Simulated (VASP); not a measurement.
Method: r2SCAN meta-GGA, VASP's PBE PAW potentials (set 64) (plane waves; VASP 6.6.1).

Input for VASP

INCAR:
```
SYSTEM = MgF2
PREC = Accurate
ENCUT = 520
EDIFF = 1E-7
NELM = 100
ALGO = Normal
LREAL = .FALSE.
LASPH = .TRUE.
ISMEAR = 0
SIGMA = 0.01
METAGGA = R2SCAN
LMIXTAU = .TRUE.
LWAVE = .FALSE.
LCHARG = .FALSE.
LOPTICS = .TRUE.
LPEAD = .TRUE.
NBANDS = 60
NEDOS = 1001
CSHIFT = 0.1
```

File KPOINTS:
```
Regular mesh
0
Gamma
6 6 9
0 0 0
```

### POSCAR
```
MgF2
1
    4.6031456140    -0.0000000000     0.0000000000
    0.0000000000     4.6031456140     0.0000000000
    0.0000000000     0.0000000000     3.0354374715
Mg F
2 4
Direct
  1.0000000000   0.0000000000   0.0000000000
  0.5000000000   0.5000000000   0.5000000000
  0.3030487804   0.3030487804   1.0000000000
  0.8030487804   0.1969512196   0.5000000000
  0.1969512196   0.8030487804   0.5000000000
  0.6969512196   0.6969512196   0.0000000000
```

POTCAR, in this order: Mg F (PBE.64 set). Program: vasp_std.

**Question.** What will the output report for the number of irreducible k-points (NKPTS), largest plane-wave count, number of space-group operations, FFT grid (NGX, NGY, NGZ)?

**Answer.** 
- number of irreducible k-points (NKPTS) = 50
- largest plane-wave count = 1755
- number of space-group operations = 16
- FFT grid (NGX, NGY, NGZ) = 36 × 36 × 24

The compound is MgF2 in the rutile structure. It was relaxed first.
